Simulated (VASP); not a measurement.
# NaPt (Pm-3m) in VASP: single point with r2SCAN

Aim: the single point of NaPt with r2SCAN.

Program: VASP 6.6.1. These are calculated values, not measurements. Logs are shortened: lines on timing, memory, paths and dates and some standing lists are left out, and cuts for length are marked.

## Step 1: The cell of the first run

The structure is cubic, space group Pm-3m (No. 221). The conventional cell has a = 3.237 Å, b = 3.237 Å, c = 3.237 Å, α = 90.00°, β = 90.00°, γ = 90.00°. Within 3.7 Å of Na (site symmetry m-3m) lie 8 Pt at 2.80 Å and 6 Na at 3.24 Å. Within 3.7 Å of Pt (site symmetry m-3m) lie 8 Na at 2.80 Å and 6 Pt at 3.24 Å.

## Step 2: Single point, r2SCAN

Input file POSCAR:

```
NaPt
1.0
    3.2369092540      0.0000000000      0.0000000000
    0.0000000000      3.2369092540      0.0000000000
    0.0000000000      0.0000000000      3.2369092540
Na Pt
1 1
Direct
    0.0000000000      0.0000000000      0.0000000000
    0.5000000000      0.5000000000      0.5000000000
```

Input file INCAR.step1:

```
SYSTEM = NaPt
ALGO = Normal ; EDIFF = 1E-4
ENCUT = 520 ; GGA = PE
ISMEAR = 0 ; LASPH = .True.
LCHARG = .False. ; LREAL = .False.
LWAVE = .True. ; NBANDS = 16
NELM = 100 ; PREC = Accurate
SIGMA = 0.1
```

Input file INCAR.step2:

```
SYSTEM = NaPt
ALGO = Normal ; EDIFF = 1E-6
ENCUT = 520 ; ISIF = 2
ISMEAR = 0 ; ISTART = 1
LASPH = .True. ; LCHARG = .True.
LELF = .True. ; LMIXTAU = .True.
LREAL = .False. ; LVHAR = .True.
LWAVE = .False. ; METAGGA = R2SCAN
NBANDS = 16 ; NELM = 100
PREC = Accurate ; SIGMA = 0.1
```

Input file KPOINTS:

```
k-points
0
Gamma
  18 18 18
  0 0 0
```

Potentials or basis: VASP PAW PBE potentials, release 64 (Na_pv, Pt).

Run with:

```sh
cat potpaw_PBE.64/Na_pv/POTCAR potpaw_PBE.64/Pt/POTCAR > POTCAR
cp INCAR.step1 INCAR
mpirun -np 1 vasp_std > vasp.out
cp INCAR.step2 INCAR
mpirun -np 1 vasp_std > vasp.out
```

OUTCAR:

```text
SYSTEM = NaPt
   EDIFF = 1E-6
   ENCUT = 520
   ISIF = 2
   ISMEAR = 0
   ISTART = 1
   LASPH = .True.
   LREAL = .False.
   METAGGA = R2SCAN
   NELM = 100
   PREC = Accurate

 ion  position               nearest neighbor table
   1  0.000  0.000  0.000-   2 2.80   2 2.80   2 2.80   2 2.80   2 2.80   2 2.80   2 2.80   2 2.80

   2  0.500  0.500  0.500-   1 2.80   1 2.80   1 2.80   1 2.80   1 2.80   1 2.80   1 2.80   1 2.80

  LATTYP: Found a simple cubic cell.
 ALAT       =     3.2369092540

  Lattice vectors:

 A1 = (   3.2369092540,   0.0000000000,   0.0000000000)
 A2 = (   0.0000000000,   3.2369092540,   0.0000000000)
 A3 = (   0.0000000000,   0.0000000000,   3.2369092540)

Analysis of symmetry for initial positions (statically):
=====================================================================
 Subroutine PRICEL returns:
 Original cell was already a primitive cell.

 Routine SETGRP: Setting up the symmetry group for a
 simple cubic supercell.

 Subroutine GETGRP returns: Found 48 space group operations
 (whereof 48 operations were pure point group operations)
 out of a pool of 48 trial point group operations.

The static configuration has the point symmetry O_h .

Analysis of symmetry for dynamics (positions and initial velocities):
=====================================================================
 Subroutine PRICEL returns:
 Original cell was already a primitive cell.

 Routine SETGRP: Setting up the symmetry group for a
 simple cubic supercell.

 Subroutine GETGRP returns: Found 48 space group operations
 (whereof 48 operations were pure point group operations)
 out of a pool of 48 trial point group operations.

The dynamic configuration has the point symmetry O_h .

 Subroutine INISYM returns: Found 48 space group operations
 (whereof 48 operations are pure point group operations),
 and found     1 'primitive' translations

----------------------------------------------------------------------------------------

                                     Primitive cell

  volume of cell :      33.9150

  direct lattice vectors                    reciprocal lattice vectors
     3.236909254  0.000000000  0.000000000     0.308936680  0.000000000  0.000000000
     0.000000000  3.236909254  0.000000000     0.000000000  0.308936680  0.000000000
     0.000000000  0.000000000  3.236909254     0.000000000  0.000000000  0.308936680

  length of vectors
     3.236909254  3.236909254  3.236909254     0.308936680  0.308936680  0.308936680

  position of ions in fractional coordinates (direct lattice)
     0.000000000  0.000000000  0.000000000
     0.500000000  0.500000000  0.500000000

  ion indices of the primitive-cell ions
   primitive index   ion index
                 1           1
                 2           2

----------------------------------------------------------------------------------------

 KPOINTS: k-points

Automatic generation of k-mesh.
 Grid dimensions read from file:
 generate k-points for:   18   18   18

 Generating k-lattice:

  Cartesian coordinates                     Fractional coordinates (reciprocal lattice)
     0.017163149  0.000000000  0.000000000     0.055555556  0.000000000  0.000000000
     0.000000000  0.017163149  0.000000000     0.000000000  0.055555556  0.000000000
     0.000000000  0.000000000  0.017163149     0.000000000  0.000000000  0.055555556

  Length of vectors
     0.017163149  0.017163149  0.017163149

  Shift w.r.t. Gamma in fractional coordinates (k-lattice)
     0.000000000  0.000000000  0.000000000

 Subroutine IBZKPT returns following result:
 ===========================================

 Found    220 irreducible k-points:

 Following reciprocal coordinates:
            Coordinates               Weight
  0.000000  0.000000  0.000000      1.000000
  0.055556  0.000000  0.000000      6.000000
  0.111111  0.000000  0.000000      6.000000
  0.166667  0.000000  0.000000      6.000000
  0.222222  0.000000  0.000000      6.000000
  0.277778  0.000000  0.000000      6.000000
[... 16 lines left out ...]
  0.277778  0.111111  0.000000     24.000000
  0.333333  0.111111  0.000000     24.000000
 [... further k-points ...]
   k-points           NKPTS =    220   k-points in BZ     NKDIM =    220   number of bands    NBANDS=     16
   number of dos      NEDOS =    301   number of ions     NIONS =      2
   total plane-waves  NPLWV =  13824
   dimension x,y,z NGX =    24 NGY =   24 NGZ =   24
   dimension x,y,z NGXF=    48 NGYF=   48 NGZF=   48
   ions per type =               1   1
   NGX,Y,Z   is equivalent  to a cutoff of  12.33, 12.33, 12.33 a.u.
   NGXF,Y,Z  is equivalent  to a cutoff of  24.65, 24.65, 24.65 a.u.
 SYSTEM =  NaPt
   PREC   = accura    normal or accurate (medium, high low for compatibility)
   ISTART =      1    job   : 0-new  1-cont  2-samecut
   ICHARG =      0    charge: 1-file 2-atom 10-const
   ISPIN  =      1    spin polarized calculation?
   LNONCOLLINEAR =      F non collinear calculations
   LSORBIT =      F    spin-orbit coupling
   LASPH  =      T    aspherical Exc in radial PAW
   ENCUT  =  520.0 eV  38.22 Ry    6.18 a.u.   6.02  6.02  6.02*2*pi/ulx,y,z
   NELM   =    100;   NELMIN=  2; NELMDL=  0     # of ELM steps
   EDIFF  = 0.1E-05   stopping-criterion for ELM
   LREAL  =      F    real-space projection
   EDIFFG = 0.1E-04   stopping-criterion for IOM
   NSW    =      0    number of steps for IOM
   IBRION =     -1    ionic relax: 0-MD 1-quasi-New 2-CG
   NFREE  =      0    steps in history (QN), initial steepest desc. (CG)
   ISIF   =      2    stress and relaxation
   ISYM   =      2    0-nonsym 1-usesym 2-fastsym
   POTIM  = 0.5000    time-step for ionic-motion
   TEBEG  =    0.0;   TEEND  =   0.0 temperature during run
   PSTRESS=    0.0 pullay stress
   NELECT =      17.0000    total number of electrons
   NUPDOWN=      -1.0000    fix difference up-down
   EMIN   =  10.00;   EMAX   =-10.00  energy-range for DOS
   EFERMI =   0.00;   METHOD = LEGACY
   ISMEAR =     0;   SIGMA  =   0.10  broadening in eV -4-tet -1-fermi 0-gaus
   EFERMI_NEDOS =   21; number of points for ismear=-14 and -15
   IALGO  =     38    algorithm
   IMIX   =      4    mixing-type and parameters
     AMIX     =   0.40;   BMIX     =  1.00
     AMIX_MAG =   1.60;   BMIX_MAG =  1.00
  volume/ion in A,a.u.               =      16.96       114.43
  Fermi-wavevector in a.u.,A,eV,Ry     =   1.300451  2.457496 23.009798  1.691172
  Thomas-Fermi vector in A             =   2.431649
   LORBIT       =      0    0 simple, 1 ext, 2 COOP (PROOUT), +10 PAW based schemes
   METAGGA = R2SCAN    functional components
   LHFCALC =     F    Hartree Fock is set to
   AEXX    =    0.0000 exact exchange contribution
   IVDW    =     0    specifies the selected vdW correction
   LEPSILON=     F    determine dielectric tensor
   LRPA    =     F    only Hartree local field effects (RPA)
 non-spin polarized calculation
 Gauss-broadening in eV      SIGMA  =   0.10
  energy-cutoff  :      520.00
  volume of cell :       33.91
 maximum number of plane-waves:       934
   NGX = 13   NGY = 13   NGZ = 13

 number of electron      16.9999979 magnetization

 Free energy of the ion-electron system (eV)
  ---------------------------------------------------
  ext. energy  EPLUGINS =         0.00000000
  ---------------------------------------------------
  free energy    TOTEN  =       -54.79551505 eV

  energy without entropy =      -54.79071813  energy(sigma->0) =      -54.79311659

 E-fermi :   4.6670     XC(G=0): -11.6099

 val. band max:        4.6479230439   @ k =   0.4444   0.4444   0.2222
 cond. band min:       4.6680342857   @ k =   0.4444   0.4444   0.2778
 fundamental gap:      0.0201112418
 Fermi energy:         4.6669751324

 k-point     1 :       0.0000    0.0000    0.0000
  band No.  band energies     occupation
      1     -18.6785      2.00000
      2     -18.6785      2.00000
      3     -18.6785      2.00000
      4      -1.3420      2.00000
      5       1.5784      2.00000
      6       1.5784      2.00000
[... 8 lines left out ...]
     15      21.9982      0.00000
     16      25.5239      0.00000

 k-point     2 :       0.0556    0.0000    0.0000
  band No.  band energies     occupation
      1     -18.6816      2.00000
      2     -18.6784      2.00000
      3     -18.6784      2.00000
      4      -1.2870      2.00000
      5       1.5878      2.00000
      6       1.6112      2.00000
[... 8 lines left out ...]
     15      22.2159      0.00000
     16      25.4658      0.00000

 k-point     3 :       0.1111    0.0000    0.0000
  band No.  band energies     occupation
      1     -18.6906      2.00000
      2     -18.6780      2.00000
      3     -18.6780      2.00000
      4      -1.1258      2.00000
      5       1.6149      2.00000
      6       1.7102      2.00000
[... 8 lines left out ...]
     15      22.8809      0.00000
     16      25.2977      0.00000

 k-point     4 :       0.1667    0.0000    0.0000
  band No.  band energies     occupation
      1     -18.7043      2.00000
      2     -18.6775      2.00000
      3     -18.6775      2.00000
      4      -0.8706      2.00000
      5       1.6569      2.00000
      6       1.8779      2.00000
[... 8 lines left out ...]
     15      23.9556      0.00000
     16      25.0324      0.00000
[... 324 lines left out ...]
 k-point    22 :       0.2222    0.1111    0.0000
  band No.  band energies     occupation
      1     -18.7199      2.00000
      2     -18.6875      2.00000
      3     -18.6759      2.00000
      4      -0.3316      2.00000
      5       1.8110      2.00000
      6       2.1771      2.00000
[... 8 lines left out ...]
     15      23.3573      0.00000
     16      24.7457      0.00000

 k-point    23 :       0.2778    0.1111    0.0000
  band No.  band energies     occupation
      1     -18.7371      2.00000
      2     -18.6864      2.00000
      3     -18.6751      2.00000
      4       0.0260      2.00000
      5       1.8703      2.00000
      6       2.4828      2.00000
[... 8 lines left out ...]
     15      22.9586      0.00000
     16      24.4068      0.00000

 k-point    24 :       0.3333    0.1111    0.0000
  band No.  band energies     occupation
      1     -18.7532      2.00000
      2     -18.6854      2.00000
      3     -18.6743      2.00000
      4       0.3688      2.00000
      5       1.9278      2.00000
      6       2.7827      2.00000
[... 8 lines left out ...]
     15      22.7019      0.00000
     16      24.0565      0.00000

 [... further k-points ...]

------------------------ aborting loop because EDIFF is reached ----------------------------------------

  FORCE on cell =-STRESS in cart. coord.  units (eV):
  Direction    XX          YY          ZZ          XY          YZ          ZX
  --------------------------------------------------------------------------------------
  -------------------------------------------------------------------------------------
  Total       -0.0463872     -0.0463872     -0.0463872      0.0000000      0.0000000     -0.0000000
  in kB       -2.1913754     -2.1913754     -2.1913754      0.0000000      0.0000000     -0.0000000
  external PRESSURE =      -2.1913754 kB  Pullay stress =       0.0000000 kB

 VOLUME and BASIS-vectors are now :
 -----------------------------------------------------------------------------
  energy-cutoff  :      520.00
  volume of cell :       33.91
      direct lattice vectors                 reciprocal lattice vectors
     3.236909254  0.000000000  0.000000000     0.308936680  0.000000000  0.000000000
     0.000000000  3.236909254  0.000000000     0.000000000  0.308936680  0.000000000
     0.000000000  0.000000000  3.236909254     0.000000000  0.000000000  0.308936680

 POSITION                                       TOTAL-FORCE (eV/Angst)
 -----------------------------------------------------------------------------------
      0.00000      0.00000      0.00000         0.000000      0.000000      0.000000
      1.61845      1.61845      1.61845         0.000000      0.000000      0.000000
 -----------------------------------------------------------------------------------
    total drift:                                0.000000     -0.000000     -0.000000

  FREE ENERGIE OF THE ION-ELECTRON SYSTEM (eV)
  ---------------------------------------------------
  free  energy   TOTEN  =       -54.7955150526 eV

  energy  without entropy=      -54.7907181338  energy(sigma->0) =      -54.79311659
```

Wall time 2 min (1 thread of Intel Xeon Platinum 8488C (Sapphire Rapids), shared host); peak memory 0.23 GiB.

Results:

```
Free energy            : -54.7955 eV
Pressure               : -0.2 GPa
Band gap on the k mesh : zero (an odd number of electrons rules out a gap without spin polarisation)
```

Levels at points of the mesh, in eV from the Fermi level:
| k point | band 6 | band 7 | band 8 | band 9 | band 10 | band 11 | band 12 | band 13 |
| --- | --- | --- | --- | --- | --- | --- | --- | --- |
| (0.00, 0.00, 0.00) | -3.09 | -0.74 | -0.74 | -0.74 | 10.14 | 10.14 | 10.14 | 13.41 |
| (0.50, 0.00, 0.00) | -1.51 | -1.51 | -0.63 | -0.06 | 1.05 | 11.35 | 12.26 | 12.26 |
| (0.50, 0.50, 0.00) | -1.48 | -1.48 | 0.18 | 2.57 | 2.57 | 2.78 | 10.29 | 16.26 |
| (0.50, 0.50, 0.50) | -2.70 | 0.23 | 0.23 | 4.85 | 4.85 | 4.85 | 5.94 | 11.96 |

Caveat: the PAW data sets were made with another functional, which shifts forces and pressure a little; spin-orbit coupling is left out, which moves the levels of the heavy elements.

The gap in the log of VASP goes by the Fermi energy; the results here count the filled bands.